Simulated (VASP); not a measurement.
## LaSb under strain

How does the pressure of LaSb answer to a change of volume? The bands are shown for each cell. All runs use LDA. Left out of this account: 1 further run (self-consistent run: a reference on another mesh). The start is a cell from a database of measured crystal structures.

Program: VASP 6.6.1. Level of theory: LDA; plane waves and PAW (La, Sb). Results are calculated unless marked as measured.

This is a report of a sequence of runs, with most program output left out.

## (1) The starting structure

It takes space group Fm-3m (No. 225, cubic). The conventional cell has a = 6.490 Å, b = 6.490 Å, c = 6.490 Å, α = 90.00°, β = 90.00°, γ = 90.00°. La has 6 Sb at 3.25 Å nearest. Sb has 6 La at 3.25 Å nearest. Farther neighbours are not listed.

Coordinates:

```xyz
2
Lattice="0.0000 3.2450 3.2450 3.2450 0.0000 3.2450 3.2450 3.2450 0.0000" Properties=species:S:1:pos:R:3 pbc="T T T"
La    0.0000    0.0000    0.0000
Sb    3.2450    3.2450    3.2450
```

## (2) Bands, cell as listed

The mesh alone shows little of the dispersion and can miss band extrema, so KPOINTS_OPT adds a path through the symmetry points after the self-consistent cycle. LDA, the lowest rung, knows the local density alone.

INCAR

```
SYSTEM = LaSb
PREC = Accurate
ENCUT = 400
EDIFF = 1E-06
NELM = 100
ISMEAR = -1
SIGMA = 0.05
LREAL = .FALSE.
ALGO = Normal
GGA = CA
NBANDS = 20
LASPH = .TRUE.
LORBIT = 11
LWAVE = .FALSE.
LCHARG = .FALSE.
KPAR = 2
```

POSCAR

```
LaSb
1.0
    0.0000000000      3.2450000000      3.2450000000
    3.2450000000      0.0000000000      3.2450000000
    3.2450000000      3.2450000000      0.0000000000
La Sb
1 1
Direct
    0.0000000000      0.0000000000      0.0000000000
    0.5000000000      0.5000000000      0.5000000000
```

KPOINTS

```
Automatic mesh
0
Gamma
10 10 10
0 0 0
```

KPOINTS_OPT

```
Line mode
16
Line-mode
Reciprocal
  0.00000000   0.00000000   0.00000000 GAMMA
  0.50000000   0.00000000   0.50000000 X

  0.50000000   0.00000000   0.50000000 X
  0.50000000   0.25000000   0.75000000 W

  0.50000000   0.25000000   0.75000000 W
  0.37500000   0.37500000   0.75000000 K

  0.37500000   0.37500000   0.75000000 K
  0.00000000   0.00000000   0.00000000 GAMMA

  0.00000000   0.00000000   0.00000000 GAMMA
  0.50000000   0.50000000   0.50000000 L

  0.50000000   0.50000000   0.50000000 L
  0.62500000   0.25000000   0.62500000 U

  0.62500000   0.25000000   0.62500000 U
  0.50000000   0.25000000   0.75000000 W

  0.50000000   0.25000000   0.75000000 W
  0.50000000   0.50000000   0.50000000 L

  0.50000000   0.50000000   0.50000000 L
  0.37500000   0.37500000   0.75000000 K

  0.62500000   0.25000000   0.62500000 U
  0.50000000   0.00000000   0.50000000 X
```

The projector-augmented-wave data sets are La and Sb (LDA family, release 64).

Command:

```
mpirun -np 2 vasp_std
```

It took 33 s on 2 MPI ranks of Intel Xeon 6975P-C (Granite Rapids), shared host; peak memory 0.44 GiB; 62 s of CPU time.

Spin-orbit coupling is off here; with elements this heavy it splits and shifts levels by tenths of an eV or more. At this level the cell is under a tension of 2.3 GPa, so at these settings it is away from equilibrium.

This step gave:

| Item | Value |
| --- | --- |
| SCF cycles | 12 |
| electrons | 16 |
| bands | 20 |
| irreducible k-points | 47 |
| symmetry operations | 48 |
| free energy (TOTEN) | -12.89 eV |
| energy at zero smearing | -12.89 eV |
| Fermi energy | 6.518 eV |
| pressure | -2.261 GPa |
| metallic | yes |

The electronic bands at the labelled points (eV, zero at the Fermi level; # counts the bands kept):

| point | #1 | #2 | #3 | #4 | #5 | #6 | #7 | #8 |
| --- | --- | --- | --- | --- | --- | --- | --- | --- |
| Γ | -8.95 | 0.20 | 0.20 | 0.20 | 1.26 | 1.26 | 1.26 | 1.82 |
| 0.47 of the way | -8.43 | -2.01 | -0.30 | -0.30 | 0.38 | 1.93 | 1.93 | 1.98 |
| X | -8.39 | -1.46 | -0.26 | -0.26 | -0.26 | 1.99 | 2.02 | 2.06 |
| 0.53 of the way | -8.23 | -1.46 | -1.17 | -1.03 | 0.83 | 1.93 | 2.01 | 2.05 |
| W | -8.09 | -1.74 | -1.36 | -1.36 | 1.63 | 1.63 | 2.03 | 2.03 |
| 0.53 of the way | -8.11 | -1.79 | -1.43 | -1.14 | 1.23 | 1.85 | 2.00 | 2.04 |
| K | -8.11 | -1.83 | -1.45 | -0.98 | 0.99 | 1.95 | 1.96 | 2.05 |
| 0.47 of the way | -8.13 | -2.33 | -1.36 | -0.96 | 1.58 | 1.69 | 1.93 | 2.02 |
| Γ | -8.95 | 0.20 | 0.20 | 0.20 | 1.26 | 1.26 | 1.26 | 1.82 |
| 0.53 of the way | -8.29 | -1.98 | -1.05 | -1.05 | 1.39 | 1.76 | 1.76 | 2.09 |
| L | -7.63 | -3.22 | -1.62 | -1.62 | 1.72 | 1.93 | 1.93 | 2.11 |
| 0.47 of the way | -7.80 | -2.81 | -1.51 | -1.45 | 1.65 | 1.87 | 1.92 | 2.07 |
| U | -8.11 | -1.83 | -1.45 | -0.98 | 0.99 | 1.95 | 1.96 | 2.05 |
| 0.47 of the way | -8.11 | -1.79 | -1.43 | -1.14 | 1.23 | 1.85 | 2.00 | 2.04 |
| W | -8.09 | -1.74 | -1.36 | -1.36 | 1.63 | 1.63 | 2.03 | 2.03 |
| 0.47 of the way | -7.90 | -2.56 | -1.45 | -1.37 | 1.66 | 1.75 | 1.97 | 2.05 |
| L | -7.63 | -3.22 | -1.62 | -1.62 | 1.72 | 1.93 | 1.93 | 2.11 |
| 0.47 of the way | -7.80 | -2.81 | -1.51 | -1.45 | 1.65 | 1.87 | 1.92 | 2.07 |
| K | -8.11 | -1.83 | -1.45 | -0.98 | 0.99 | 1.95 | 1.96 | 2.05 |
| jump to U | -8.11 | -1.83 | -1.45 | -0.98 | 0.99 | 1.95 | 1.96 | 2.05 |
| 0.47 of the way | -8.30 | -1.46 | -1.06 | -0.54 | 0.38 | 1.97 | 2.00 | 2.05 |
| X | -8.39 | -1.46 | -0.26 | -0.26 | -0.26 | 1.99 | 2.02 | 2.06 |

Of the projections kept (La, Sb), the largest for each band there; the rest of the weight can lie on other orbitals:

| point | #1 | #2 | #3 | #4 | #5 | #6 | #7 | #8 |
| --- | --- | --- | --- | --- | --- | --- | --- | --- |
| Γ | Sb 0.94 | Sb 0.53 | Sb 0.53 | Sb 0.53 | La 0.94 | La 0.94 | La 0.94 | La 1.00 |
| X | Sb 0.93 | Sb 0.72 | La 0.93 | Sb 0.66 | Sb 0.66 | La 1.00 | La 0.99 | La 1.00 |
| W | Sb 0.91 | Sb 0.62 | Sb 0.62 | Sb 0.62 | La 0.95 | La 0.95 | La 1.00 | La 1.00 |
| K | Sb 0.91 | Sb 0.61 | Sb 0.67 | Sb 0.60 | La 0.88 | La 1.00 | La 0.99 | La 1.00 |
| Γ | Sb 0.94 | Sb 0.53 | Sb 0.53 | Sb 0.53 | La 0.94 | La 0.94 | La 0.94 | La 1.00 |
| L | Sb 0.88 | Sb 0.63 | Sb 0.55 | Sb 0.55 | La 0.99 | La 1.00 | La 1.00 | La 1.00 |

There is no gap at this level.

## (3) Bands, volume times 1.04

The cell is expanded evenly, with fractional positions held.

INCAR is that of step 2.

POSCAR

```
LaSb
1.0
    0.0000000000      3.2877022654      3.2877022654
    3.2877022654      0.0000000000      3.2877022654
    3.2877022654      3.2877022654      0.0000000000
La Sb
1 1
Direct
    0.0000000000      0.0000000000      0.0000000000
    0.5000000000      0.5000000000      0.5000000000
```

KPOINTS is that of step 2.

KPOINTS_OPT is that of step 2.

Command:

```
mpirun -np 2 vasp_std
```

Wall time 32 s (2 MPI ranks); peak memory 0.4 GiB.

Numbers from this step:

* free energy (TOTEN): -12.84 eV
* energy at zero smearing: -12.84 eV
* Fermi energy: 6.153 eV
* pressure: -4.108 GPa

Electronic bands along the path, in eV, zero at the Fermi level; # counts the bands kept:

| point | #1 | #2 | #3 | #4 | #5 | #6 | #7 | #8 |
| --- | --- | --- | --- | --- | --- | --- | --- | --- |
| Γ | -8.86 | 0.17 | 0.17 | 0.17 | 1.26 | 1.26 | 1.26 | 1.71 |
| 0.53 of the way | -8.31 | -2.07 | -0.34 | -0.34 | 0.29 | 1.85 | 1.85 | 1.86 |
| X | -8.31 | -1.48 | -0.30 | -0.30 | -0.19 | 1.85 | 1.88 | 1.92 |
| 0.53 of the way | -8.17 | -1.47 | -1.15 | -1.01 | 0.82 | 1.81 | 1.88 | 1.91 |
| W | -8.05 | -1.69 | -1.35 | -1.35 | 1.55 | 1.55 | 1.89 | 1.89 |
| 0.47 of the way | -8.06 | -1.74 | -1.43 | -1.15 | 1.25 | 1.73 | 1.88 | 1.90 |
| K | -8.07 | -1.79 | -1.45 | -0.97 | 0.98 | 1.82 | 1.83 | 1.91 |
| 0.47 of the way | -8.11 | -2.27 | -1.30 | -0.94 | 1.50 | 1.62 | 1.81 | 1.90 |
| Γ | -8.86 | 0.17 | 0.17 | 0.17 | 1.26 | 1.26 | 1.26 | 1.71 |
| 0.47 of the way | -8.37 | -1.63 | -0.85 | -0.85 | 1.31 | 1.63 | 1.63 | 1.95 |
| L | -7.66 | -3.12 | -1.56 | -1.56 | 1.63 | 1.80 | 1.80 | 1.96 |
| 0.53 of the way | -7.84 | -2.63 | -1.46 | -1.35 | 1.53 | 1.76 | 1.80 | 1.93 |
| U | -8.07 | -1.79 | -1.45 | -0.97 | 0.98 | 1.82 | 1.83 | 1.91 |
| 0.47 of the way | -8.06 | -1.75 | -1.43 | -1.12 | 1.20 | 1.74 | 1.87 | 1.91 |
| W | -8.05 | -1.69 | -1.35 | -1.35 | 1.55 | 1.55 | 1.89 | 1.89 |
| 0.47 of the way | -7.88 | -2.49 | -1.42 | -1.33 | 1.58 | 1.66 | 1.84 | 1.92 |
| L | -7.66 | -3.12 | -1.56 | -1.56 | 1.63 | 1.80 | 1.80 | 1.96 |
| 0.47 of the way | -7.81 | -2.74 | -1.47 | -1.39 | 1.57 | 1.76 | 1.80 | 1.93 |
| K | -8.07 | -1.79 | -1.45 | -0.97 | 0.98 | 1.82 | 1.83 | 1.91 |
| jump to U | -8.07 | -1.79 | -1.45 | -0.97 | 0.98 | 1.82 | 1.83 | 1.91 |
| 0.47 of the way | -8.23 | -1.48 | -1.04 | -0.55 | 0.39 | 1.84 | 1.87 | 1.92 |
| X | -8.31 | -1.48 | -0.30 | -0.30 | -0.19 | 1.85 | 1.88 | 1.92 |

Of the projections kept (La, Sb), the largest for each band there; the rest of the weight can lie on other orbitals:

| point | #1 | #2 | #3 | #4 | #5 | #6 | #7 | #8 |
| --- | --- | --- | --- | --- | --- | --- | --- | --- |
| Γ | Sb 0.95 | Sb 0.53 | Sb 0.53 | Sb 0.53 | La 0.95 | La 0.95 | La 0.95 | La 1.00 |
| X | Sb 0.94 | Sb 0.74 | Sb 0.67 | Sb 0.67 | La 0.94 | La 1.00 | La 1.00 | La 1.00 |
| W | Sb 0.92 | Sb 0.62 | Sb 0.64 | Sb 0.64 | La 0.96 | La 0.96 | La 1.00 | La 1.00 |
| K | Sb 0.92 | Sb 0.62 | Sb 0.68 | Sb 0.61 | La 0.89 | La 1.00 | La 0.99 | La 1.00 |
| Γ | Sb 0.95 | Sb 0.53 | Sb 0.53 | Sb 0.53 | La 0.95 | La 0.95 | La 0.95 | La 1.00 |
| L | Sb 0.89 | Sb 0.64 | Sb 0.55 | Sb 0.55 | La 0.99 | La 1.00 | La 1.00 | La 1.00 |

 The pressure is -4.11 GPa.

Between step 2 and this run (cell volume +4.0 %) the value for the pressure moves from -2.26 GPa to -4.11 GPa.

## (4) Bands, volume times 1.08

INCAR is that of step 3.

POSCAR

```
LaSb
1.0
    0.0000000000      3.3293231682      3.3293231682
    3.3293231682      0.0000000000      3.3293231682
    3.3293231682      3.3293231682      0.0000000000
La Sb
1 1
Direct
    0.0000000000      0.0000000000      0.0000000000
    0.5000000000      0.5000000000      0.5000000000
```

KPOINTS is that of step 3.

KPOINTS_OPT is that of step 3.

Command:

```
mpirun -np 2 vasp_std
```

Run time: 25 s. Hardware: 2 MPI ranks; peak memory 0.42 GiB; 48 s of CPU time.

Numbers from this step:

```yaml
free_energy_toten: -12.75 eV
energy_at_zero_smearing: -12.75 eV
fermi_energy: 5.820 eV
pressure: -5.591 GPa
```

Electronic bands along the path, in eV, zero at the Fermi level; # counts the bands kept:

| point | #1 | #2 | #3 | #4 | #5 | #6 | #7 | #8 |
| --- | --- | --- | --- | --- | --- | --- | --- | --- |
| Γ | -8.77 | 0.14 | 0.14 | 0.14 | 1.25 | 1.25 | 1.25 | 1.60 |
| 0.47 of the way | -8.33 | -1.91 | -0.32 | -0.32 | 0.45 | 1.70 | 1.70 | 1.75 |
| X | -8.24 | -1.50 | -0.33 | -0.33 | -0.13 | 1.72 | 1.75 | 1.78 |
| 0.53 of the way | -8.12 | -1.48 | -1.14 | -0.99 | 0.80 | 1.68 | 1.75 | 1.78 |
| W | -8.02 | -1.65 | -1.35 | -1.35 | 1.47 | 1.47 | 1.76 | 1.76 |
| 0.47 of the way | -8.03 | -1.71 | -1.43 | -1.14 | 1.20 | 1.62 | 1.74 | 1.77 |
| K | -8.03 | -1.76 | -1.46 | -0.96 | 0.96 | 1.70 | 1.71 | 1.78 |
| 0.47 of the way | -8.09 | -2.21 | -1.26 | -0.92 | 1.42 | 1.55 | 1.69 | 1.77 |
| Γ | -8.77 | 0.14 | 0.14 | 0.14 | 1.25 | 1.25 | 1.25 | 1.60 |
| 0.47 of the way | -8.33 | -1.61 | -0.83 | -0.83 | 1.26 | 1.55 | 1.55 | 1.81 |
| L | -7.69 | -3.03 | -1.50 | -1.50 | 1.53 | 1.68 | 1.68 | 1.82 |
| 0.47 of the way | -7.81 | -2.67 | -1.44 | -1.35 | 1.48 | 1.64 | 1.68 | 1.80 |
| U | -8.03 | -1.76 | -1.46 | -0.96 | 0.96 | 1.70 | 1.71 | 1.78 |
| 0.53 of the way | -8.03 | -1.71 | -1.43 | -1.14 | 1.20 | 1.62 | 1.74 | 1.77 |
| W | -8.02 | -1.65 | -1.35 | -1.35 | 1.47 | 1.47 | 1.76 | 1.76 |
| 0.53 of the way | -7.84 | -2.56 | -1.42 | -1.33 | 1.51 | 1.59 | 1.70 | 1.79 |
| L | -7.69 | -3.03 | -1.50 | -1.50 | 1.53 | 1.68 | 1.68 | 1.82 |
| 0.47 of the way | -7.81 | -2.67 | -1.44 | -1.35 | 1.48 | 1.64 | 1.68 | 1.80 |
| K | -8.03 | -1.76 | -1.46 | -0.96 | 0.96 | 1.70 | 1.71 | 1.78 |
| jump to U | -8.03 | -1.76 | -1.46 | -0.96 | 0.96 | 1.70 | 1.71 | 1.78 |
| 0.47 of the way | -8.17 | -1.49 | -1.03 | -0.57 | 0.40 | 1.72 | 1.74 | 1.78 |
| X | -8.24 | -1.50 | -0.33 | -0.33 | -0.13 | 1.72 | 1.75 | 1.78 |

Of the projections kept (La, Sb), the largest for each band there; the rest of the weight can lie on other orbitals:

| point | #1 | #2 | #3 | #4 | #5 | #6 | #7 | #8 |
| --- | --- | --- | --- | --- | --- | --- | --- | --- |
| Γ | Sb 0.95 | Sb 0.52 | Sb 0.52 | Sb 0.52 | La 0.95 | La 0.95 | La 0.95 | La 1.00 |
| X | Sb 0.94 | Sb 0.75 | Sb 0.67 | Sb 0.67 | La 0.94 | La 1.00 | La 1.00 | La 1.00 |
| W | Sb 0.93 | Sb 0.63 | Sb 0.65 | Sb 0.65 | La 0.97 | La 0.97 | La 1.00 | La 1.00 |
| K | Sb 0.93 | Sb 0.63 | Sb 0.69 | Sb 0.61 | La 0.91 | La 1.00 | La 0.99 | La 1.00 |
| Γ | Sb 0.95 | Sb 0.52 | Sb 0.52 | Sb 0.52 | La 0.95 | La 0.95 | La 0.95 | La 1.00 |
| L | Sb 0.91 | Sb 0.64 | Sb 0.56 | Sb 0.56 | La 0.99 | La 1.00 | La 1.00 | La 1.00 |

 The pressure is -5.59 GPa.

For the pressure, step 2 gave -2.26 GPa; this run, with cell volume +8.0 %, gives -5.59 GPa.

## (5) Bands, sheared, principal strains -1.5, +0.1, +1.4 %

The cell is sheared at fixed volume, which lowers its symmetry.

INCAR is that of step 4.

POSCAR

```
LaSb
1.0
    0.0433070000      3.2207170000      3.2279240000
    3.2515550000      0.0226420000      3.2485890000
    3.2909410000      3.2807680000     -0.0167440000
La Sb
1 1
Direct
    0.0000000000      0.0000000000      0.0000000000
    0.5000000000      0.5000000000      0.5000000000
```

KPOINTS is that of step 4.

KPOINTS_OPT

```
Line mode
16
Line-mode
Reciprocal
 -0.50000000  -0.50000000  -0.50000000 X
  0.00000000   0.00000000   0.00000000 GAMMA

  0.00000000   0.00000000   0.00000000 GAMMA
  0.00000000   0.00000000   0.50000000 Y

 -0.50000000  -0.50000000   0.00000000 L
  0.00000000   0.00000000   0.00000000 GAMMA

  0.00000000   0.00000000   0.00000000 GAMMA
  0.00000000   0.50000000   0.00000000 Z

 -0.50000000   0.00000000  -0.50000000 N
  0.00000000   0.00000000   0.00000000 GAMMA

  0.00000000   0.00000000   0.00000000 GAMMA
  0.00000000   0.50000000   0.50000000 M

 -0.50000000   0.00000000   0.00000000 R
  0.00000000   0.00000000   0.00000000 GAMMA
```

Command:

```
mpirun -np 2 vasp_std
```

Elapsed: 1.9 min, on 2 MPI ranks; peak memory 1.6 GiB.

The path and its labels are those of the sheared lattice, so a letter need not mean the same point as in the unstrained cell.

Numbers from this step:

```
irreducible k-points    : 504
symmetry operations     : 2
free energy (TOTEN)     : -12.89 eV
energy at zero smearing : -12.89 eV
Fermi energy            : 6.525 eV
pressure                : -2.274 GPa
```

Electronic bands along the path, in eV, zero at the Fermi level; # counts the bands kept:

| point | #1 | #2 | #3 | #4 | #5 | #6 | #7 | #8 |
| --- | --- | --- | --- | --- | --- | --- | --- | --- |
| X | -7.65 | -3.23 | -1.67 | -1.53 | 1.71 | 1.91 | 1.93 | 2.09 |
| 0.47 of the way | -8.30 | -2.00 | -1.09 | -0.97 | 1.39 | 1.72 | 1.79 | 2.08 |
| Γ | -8.96 | 0.14 | 0.19 | 0.25 | 1.15 | 1.24 | 1.36 | 1.81 |
| 0.53 of the way | -8.30 | -2.02 | -1.05 | -0.96 | 1.39 | 1.74 | 1.80 | 2.08 |
| Y | -7.66 | -3.23 | -1.61 | -1.51 | 1.71 | 1.92 | 1.93 | 2.09 |
| jump to L | -8.39 | -1.47 | -0.34 | -0.27 | -0.19 | 1.98 | 2.01 | 2.05 |
| 0.47 of the way | -8.37 | -2.13 | -0.39 | -0.26 | 0.23 | 1.95 | 1.97 | 1.98 |
| Γ | -8.96 | 0.14 | 0.19 | 0.25 | 1.15 | 1.24 | 1.36 | 1.81 |
| 0.47 of the way | -8.43 | -1.66 | -0.97 | -0.85 | 1.34 | 1.62 | 1.71 | 2.08 |
| Z | -7.64 | -3.22 | -1.72 | -1.58 | 1.72 | 1.91 | 1.92 | 2.10 |
| jump to N | -8.39 | -1.46 | -0.28 | -0.27 | -0.27 | 1.98 | 2.01 | 2.05 |
| 0.47 of the way | -8.36 | -2.13 | -0.34 | -0.34 | 0.24 | 1.95 | 1.96 | 1.99 |
| Γ | -8.96 | 0.14 | 0.19 | 0.25 | 1.15 | 1.24 | 1.36 | 1.81 |
| 0.47 of the way | -8.44 | -2.01 | -0.33 | -0.27 | 0.37 | 1.91 | 1.93 | 1.98 |
| M | -8.39 | -1.48 | -0.30 | -0.27 | -0.23 | 1.98 | 2.01 | 2.05 |
| jump to R | -7.62 | -3.22 | -1.74 | -1.66 | 1.72 | 1.91 | 1.92 | 2.10 |
| 0.53 of the way | -8.42 | -1.63 | -0.98 | -0.91 | 1.34 | 1.62 | 1.68 | 2.08 |
| Γ | -8.96 | 0.14 | 0.19 | 0.25 | 1.15 | 1.24 | 1.36 | 1.81 |

Of the projections kept (La, Sb), the largest for each band there; the rest of the weight can lie on other orbitals:

| point | #1 | #2 | #3 | #4 | #5 | #6 | #7 | #8 |
| --- | --- | --- | --- | --- | --- | --- | --- | --- |
| X | Sb 0.88 | Sb 0.63 | Sb 0.55 | Sb 0.55 | La 0.99 | La 1.00 | La 1.00 | La 1.00 |
| Γ | Sb 0.94 | Sb 0.54 | Sb 0.53 | Sb 0.52 | La 0.94 | La 0.94 | La 0.95 | La 1.00 |
| Y | Sb 0.88 | Sb 0.63 | Sb 0.55 | Sb 0.55 | La 0.99 | La 1.00 | La 1.00 | La 1.00 |
| L | Sb 0.93 | Sb 0.72 | Sb 0.67 | La 0.93 | Sb 0.65 | La 1.00 | La 0.99 | La 1.00 |
| Γ | Sb 0.94 | Sb 0.54 | Sb 0.53 | Sb 0.52 | La 0.94 | La 0.94 | La 0.95 | La 1.00 |
| Z | Sb 0.88 | Sb 0.63 | Sb 0.55 | Sb 0.56 | La 0.99 | La 1.00 | La 1.00 | La 1.00 |

 The pressure is -2.27 GPa, and the symmetry operations fall from 48 to 2.

## (6) Bands, volume times 0.96

The cell is compressed evenly, with fractional positions held.

INCAR is that of step 5.

POSCAR

```
LaSb
1.0
    0.0000000000      3.2011432725      3.2011432725
    3.2011432725      0.0000000000      3.2011432725
    3.2011432725      3.2011432725      0.0000000000
La Sb
1 1
Direct
    0.0000000000      0.0000000000      0.0000000000
    0.5000000000      0.5000000000      0.5000000000
```

KPOINTS is that of step 5.

KPOINTS_OPT

```
Line mode
16
Line-mode
Reciprocal
  0.00000000   0.00000000   0.00000000 GAMMA
  0.50000000   0.00000000   0.50000000 X

  0.50000000   0.00000000   0.50000000 X
  0.50000000   0.25000000   0.75000000 W

  0.50000000   0.25000000   0.75000000 W
  0.37500000   0.37500000   0.75000000 K

  0.37500000   0.37500000   0.75000000 K
  0.00000000   0.00000000   0.00000000 GAMMA

  0.00000000   0.00000000   0.00000000 GAMMA
  0.50000000   0.50000000   0.50000000 L

  0.50000000   0.50000000   0.50000000 L
  0.62500000   0.25000000   0.62500000 U

  0.62500000   0.25000000   0.62500000 U
  0.50000000   0.25000000   0.75000000 W

  0.50000000   0.25000000   0.75000000 W
  0.50000000   0.50000000   0.50000000 L

  0.50000000   0.50000000   0.50000000 L
  0.37500000   0.37500000   0.75000000 K

  0.62500000   0.25000000   0.62500000 U
  0.50000000   0.00000000   0.50000000 X
```

Command:

```
mpirun -np 2 vasp_std
```

It took 34 s on 2 MPI ranks; peak memory 0.41 GiB; 65 s of CPU time.

Numbers from this step:

| Quantity | Value |
| --- | --- |
| irreducible k-points | 47 |
| symmetry operations | 48 |
| free energy (TOTEN) | -12.91 eV |
| energy at zero smearing | -12.91 eV |
| Fermi energy | 6.910 eV |
| pressure | 0.02175 GPa |

The electronic bands at the labelled points (eV, zero at the Fermi level; # counts the bands kept):

| point | #1 | #2 | #3 | #4 | #5 | #6 | #7 | #8 |
| --- | --- | --- | --- | --- | --- | --- | --- | --- |
| Γ | -9.05 | 0.23 | 0.23 | 0.23 | 1.26 | 1.26 | 1.26 | 1.94 |
| 0.47 of the way | -8.48 | -2.07 | -0.28 | -0.28 | 0.33 | 2.05 | 2.05 | 2.10 |
| X | -8.47 | -1.43 | -0.34 | -0.22 | -0.22 | 2.12 | 2.16 | 2.21 |
| 0.53 of the way | -8.29 | -1.44 | -1.18 | -1.05 | 0.85 | 2.06 | 2.15 | 2.20 |
| W | -8.13 | -1.79 | -1.36 | -1.36 | 1.71 | 1.71 | 2.17 | 2.17 |
| 0.53 of the way | -8.15 | -1.83 | -1.42 | -1.15 | 1.27 | 1.97 | 2.15 | 2.19 |
| K | -8.16 | -1.87 | -1.44 | -1.00 | 1.00 | 2.08 | 2.09 | 2.19 |
| 0.47 of the way | -8.14 | -2.40 | -1.41 | -0.98 | 1.66 | 1.75 | 2.06 | 2.16 |
| Γ | -9.05 | 0.23 | 0.23 | 0.23 | 1.26 | 1.26 | 1.26 | 1.94 |
| 0.47 of the way | -8.47 | -1.70 | -0.92 | -0.92 | 1.39 | 1.74 | 1.74 | 2.23 |
| L | -7.59 | -3.32 | -1.69 | -1.69 | 1.82 | 2.06 | 2.06 | 2.26 |
| 0.53 of the way | -7.85 | -2.77 | -1.52 | -1.44 | 1.67 | 2.00 | 2.05 | 2.22 |
| U | -8.16 | -1.87 | -1.44 | -1.00 | 1.00 | 2.08 | 2.09 | 2.19 |
| 0.47 of the way | -8.15 | -1.83 | -1.42 | -1.15 | 1.27 | 1.97 | 2.15 | 2.19 |
| W | -8.13 | -1.79 | -1.36 | -1.36 | 1.71 | 1.71 | 2.17 | 2.17 |
| 0.47 of the way | -7.90 | -2.62 | -1.48 | -1.41 | 1.75 | 1.85 | 2.10 | 2.20 |
| L | -7.59 | -3.32 | -1.69 | -1.69 | 1.82 | 2.06 | 2.06 | 2.26 |
| 0.47 of the way | -7.80 | -2.89 | -1.55 | -1.50 | 1.72 | 1.99 | 2.05 | 2.22 |
| K | -8.16 | -1.87 | -1.44 | -1.00 | 1.00 | 2.08 | 2.09 | 2.19 |
| jump to U | -8.16 | -1.87 | -1.44 | -1.00 | 1.00 | 2.08 | 2.09 | 2.19 |
| 0.53 of the way | -8.39 | -1.43 | -0.97 | -0.46 | 0.28 | 2.11 | 2.15 | 2.20 |
| X | -8.47 | -1.43 | -0.34 | -0.22 | -0.22 | 2.12 | 2.16 | 2.21 |

Of the projections kept (La, Sb), the largest for each band there; the rest of the weight can lie on other orbitals:

| point | #1 | #2 | #3 | #4 | #5 | #6 | #7 | #8 |
| --- | --- | --- | --- | --- | --- | --- | --- | --- |
| Γ | Sb 0.93 | Sb 0.53 | Sb 0.53 | Sb 0.53 | La 0.94 | La 0.94 | La 0.94 | La 1.00 |
| X | Sb 0.92 | Sb 0.71 | La 0.93 | Sb 0.65 | Sb 0.65 | La 1.00 | La 0.99 | La 1.00 |
| W | Sb 0.90 | Sb 0.62 | Sb 0.60 | Sb 0.60 | La 0.94 | La 0.94 | La 1.00 | La 1.00 |
| K | Sb 0.90 | Sb 0.60 | Sb 0.65 | Sb 0.60 | La 0.86 | La 1.00 | La 0.99 | La 1.00 |
| Γ | Sb 0.93 | Sb 0.53 | Sb 0.53 | Sb 0.53 | La 0.94 | La 0.94 | La 0.94 | La 1.00 |
| L | Sb 0.86 | Sb 0.62 | Sb 0.55 | Sb 0.55 | La 0.99 | La 0.99 | La 0.99 | La 1.00 |

 The pressure is 0.02 GPa.

For the pressure, step 2 gave -2.26 GPa; this run, with cell volume -4.0 %, gives 0.0218 GPa.

[end of part 1 of 2]

[Lines on the potential files, build, host, timing and source positions are cut from VASP's logs without a mark.]

[Logs are printed without paths, hosts, clocks, repeated set-up lines and the standing remarks that a program may print on its own settings, such as how far it seeks lower states.]

[Hosts, paths, dates, database ids (printed as entryN), source tags and the programs' standing remarks are cut or masked in the printed files.]

[A measured line is paired with the nearest computed mode of its activity, which favours agreement.]

[In band tables of VASP the shares of atoms and orbitals are scaled to a sum of 1 inside the atoms' spheres.]
